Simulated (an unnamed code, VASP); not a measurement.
# Cross-check of ZrS2 (twisted 1T-ZrS2 monolayer on bilayer, 21.79 deg) between VASP and the unnamed code

One calculation is typed for both programs; each brings its own data sets. How far apart do they land? The cell is taken from a series of runs on this material, whose earlier steps may have relaxed, scaled, displaced or heated it; both programs get it as it stands.

Program: the unnamed code. Level of theory: plane waves, with VASP 6.6.1 beside it; PBE with D3(BJ). Results are calculated unless marked as measured.

## (1) The starting structure

The cell holds 63 atoms: 21 Zr and 42 S. Its edges and angles: a = 9.683 Å, b = 9.683 Å, c = 29.160 Å, α = 90.0°, β = 90.0°, γ = 120.0°. It derives from ZrS2 (1T-ZrS2). As first built, before any earlier steps moved the atoms or strained the cell (in the runner's words): 1T-ZrS2 (a = 3.66 A) under 1T-ZrS2 (a = 3.66 A), monolayer on bilayer, commensurate cell of 7 unit cells a layer, twist 21.79 deg; facing atoms 3.22, 3.18 A apart;; flat layers, displaced by a Gaussian of 0.01 A. Vacuum lies along c.

## (2) VASP: single point, PBE with D3(BJ)

A single point takes one fixed geometry, so differences don't come from the geometry; what else differs is listed under the comparison.

Lines of VASP's logs that name or quote its potential files are left out.

INCAR

```
SYSTEM = ZrS2
PREC = Accurate
ENCUT = 400
EDIFF = 1E-06
NELM = 120
ISMEAR = 0
SIGMA = 0.05
LREAL = Auto
ALGO = Normal
GGA = PE
IVDW = 12
NBANDS = 296
LASPH = .TRUE.
LORBIT = 11
LWAVE = .FALSE.
LCHARG = .FALSE.
ISIF = 2
GGA_COMPAT = .FALSE.
EFERMI = MIDGAP
KPAR = 4
```

POSCAR

```
ZrS2
1.0
    9.6834000000      0.0000000000      0.0000000000
   -4.8417000000      8.3860700000      0.0000000000
    0.0000000000      0.0000000000     29.1600000000
Zr S
21 42
Direct
    0.0000900000      0.0018100000      0.2902200000
    0.1421800000      0.4293400000      0.2906400000
    0.2845800000      0.8571000000      0.2903100000
    0.4294400000      0.2863000000      0.2901100000
    0.5713100000      0.7123000000      0.2903600000
    0.7137800000      0.1439700000      0.2906900000
    0.8547300000      0.5681300000      0.2899400000
    0.1917400000      0.2376000000      0.5010000000
    0.3305100000      0.6624200000      0.5006300000
    0.4773500000      0.0951400000      0.5008600000
    0.6184800000      0.5214500000      0.5009400000
    0.7610100000      0.9529600000      0.5006000000
    0.9059500000      0.3806000000      0.4999200000
    0.0445600000      0.8070800000      0.5010300000
    0.1414900000      0.7135100000      0.7099500000
    0.0001500000      0.0006200000      0.7100500000
    0.2862300000      0.4296100000      0.7097500000
    0.5732800000      0.8583000000      0.7099500000
    0.4296600000      0.1436500000      0.7095900000
    0.7144600000      0.5705100000      0.7098900000
    0.8569900000      0.2854700000      0.7100200000
    0.1936500000      0.2397800000      0.3399800000
    0.2375500000      0.0467600000      0.2401100000
    0.3330000000      0.6663800000      0.3402600000
    0.3806500000      0.4751500000      0.2403200000
    0.4749900000      0.0951300000      0.3400400000
    0.5233500000      0.9040100000      0.2408300000
    0.6189100000      0.5236900000      0.3398400000
    0.6672900000      0.3328000000      0.2398500000
    0.7618500000      0.9526800000      0.3406000000
    0.8083500000      0.7638300000      0.2396800000
    0.9047700000      0.3810600000      0.3396900000
    0.9528100000      0.1906000000      0.2400000000
    0.0492100000      0.8092900000      0.3397500000
    0.0968000000      0.6187300000      0.2401400000
    0.3810500000      0.4757400000      0.5505900000
    0.4256400000      0.2834000000      0.4511700000
    0.5235100000      0.9053200000      0.5504200000
    0.5730800000      0.7142500000      0.4504400000
    0.6655300000      0.3324200000      0.5511300000
    0.7149300000      0.1434000000      0.4504800000
    0.8115500000      0.7636000000      0.5504900000
    0.8569000000      0.5714000000      0.4504700000
    0.9514200000      0.1906500000      0.5508900000
    0.0009800000      0.0017600000      0.4506300000
    0.0943600000      0.6180200000      0.5505000000
    0.1419300000      0.4281000000      0.4499800000
    0.2378000000      0.0479800000      0.5505200000
    0.2854600000      0.8573600000      0.4509100000
    0.3816000000      0.9064000000      0.7606600000
    0.3324900000      0.6652900000      0.6599900000
    0.2372000000      0.1904000000      0.7599400000
    0.1915600000      0.9532500000      0.6599100000
    0.5247500000      0.6197000000      0.7600100000
    0.4774300000      0.3810200000      0.6595300000
    0.8090000000      0.0475700000      0.7599100000
    0.7643700000      0.8114000000      0.6599500000
    0.6653200000      0.3316900000      0.7601300000
    0.6185700000      0.0937800000      0.6597100000
    0.9555000000      0.7638300000      0.7596700000
    0.9053400000      0.5248600000      0.6595000000
    0.0968600000      0.4774700000      0.7596700000
    0.0475000000      0.2387000000      0.6589800000
```

KPOINTS

```
Automatic mesh
0
Gamma
3 3 1
0 0 0
```

PAW data sets: Zr_sv and S (PBE family, release 64).

Launch:

```
$ mpirun -np 8 vasp_std
```

Numbers of over 12 decimals in the logs are rounded to 6 here.

The log of the run:

```text
[banner, memory and clock lines left out]
running    8 mpi-ranks, on    1 nodes
[...]
|                                                                             |
|           W    W    AA    RRRRR   N    N  II  N    N   GGGG   !!!           |
|           W    W   A  A   R    R  NN   N  II  NN   N  G    G  !!!           |
|           W    W  A    A  R    R  N N  N  II  N N  N  G       !!!           |
|           W WW W  AAAAAA  RRRRR   N  N N  II  N  N N  G  GGG   !            |
|           WW  WW  A    A  R   R   N   NN  II  N   NN  G    G                |
|           W    W  A    A  R    R  N    N  II  N    N   GGGG   !!!           |
|                                                                             |
|     For optimal performance we recommend to set                             |
|       NCORE = 2 up to number-of-cores-per-socket                            |
|     NCORE specifies how many cores store one orbital (NPAR=cpu/NCORE).      |
|     This setting can greatly improve the performance of VASP for DFT.       |
|     The default, NCORE=1 might be grossly inefficient on modern             |
|     multi-core architectures or massively parallel machines. Do your        |
|     Unfortunately you need to use the default for GW and RPA                |
|     calculations (for HF NCORE is supported but not extensively tested      |
|     yet).                                                                   |
|                                                                             |

 LDA part: xc-table for (Slater+PW92), standard interpolation
 POSCAR, INCAR and KPOINTS ok, starting setup
[...]
entering main loop
       N       E                     dE             d eps       ncg     rms          rms(c)
DAV:   1     0.437735775773E+04    0.43774E+04   -0.20563E+05  3280   0.121E+03
DAV:   2     0.402687810231E+02   -0.43371E+04   -0.42157E+04  3640   0.350E+02
DAV:   3    -0.435975033410E+03   -0.47624E+03   -0.46979E+03  3672   0.102E+02
DAV:   4    -0.487484329016E+03   -0.51509E+02   -0.51394E+02  5264   0.306E+01
[...]
DAV:  25    -0.449641386327E+03   -0.37824E-05   -0.10128E-07  1744   0.409E-04    0.997E-04
DAV:  26    -0.449641388232E+03   -0.19052E-05   -0.58684E-08  1744   0.304E-04    0.472E-04
DAV:  27    -0.449641389146E+03   -0.91412E-06   -0.25505E-08  1744   0.219E-04
   1 F= -.46861685E+03 E0= -.46861685E+03  d E =-.233731E-54
```

From OUTCAR (step 2):

```text
 Edisp (eV)  -18.97546

  Total     -10.69102   -10.81031    -9.71803    -0.09858    -0.46957     0.05151
  in kB      -7.23362    -7.31433    -6.57529    -0.06670    -0.31772     0.03485
  external pressure =       -7.04 kB  Pullay stress =        0.00 kB

 POSITION                                       TOTAL-FORCE (eV/Angst)
 -----------------------------------------------------------------------------------
     -0.00789      0.01518      8.46282         0.005686     -0.141078      0.040612
     -0.70195      3.60048      8.47506         0.199587     -0.000752     -0.110995
     -1.39412      7.18770      8.46544         0.070803     -0.037741     -0.037336
      2.77226      2.40093      8.45961        -0.151233     -0.149663     -0.084167
      2.08348      5.97340      8.46690        -0.132596      0.256519     -0.063831
      6.21476      1.20734      8.47652         0.106393     -0.357035     -0.090529
      5.52598      4.76438      8.45465         0.055146      0.449726     -0.129894
      0.70631      1.99253     14.60916        -0.194667     -0.218977      0.018657
     -0.00678      5.55510     14.59837         0.064847      0.369067     -0.181280
      4.16173      0.79785     14.60508        -0.125751     -0.172463     -0.010526
      3.46428      4.37292     14.60741        -0.007862      0.139020     -0.070167
      2.75522      7.99159     14.59750         0.128798     -0.061857     -0.045206
      6.92993      3.19174     14.57767        -0.092808     -0.076666      0.144502
     -3.47615      6.76823     14.61003         0.167185      0.259880     -0.182070
[...]
-----------------------------------------------------------------------------------
    total drift:                               -0.000224     -0.000268      0.003226

  FREE ENERGIE OF THE ION-ELECTRON SYSTEM (eV)
  ---------------------------------------------------
  free  energy   TOTEN  =      -468.6168515617 eV

  energy  without entropy=     -468.6168515617  energy(sigma->0) =     -468.61685156

[... 1 further part left out ...]
```

[end of part 1 of 2]

[Lines on the potential files, build, host, timing and source positions are cut from VASP's logs without a mark.]

[Logs are printed without paths, hosts, clocks, repeated set-up lines and the standing remarks that a program may print on its own settings, such as how far it seeks lower states.]

[Hosts, paths, dates, database ids (printed as entryN), source tags and the programs' standing remarks are cut or masked in the printed files.]

[VASP runs that did not converge can be left out without a line of their own.]
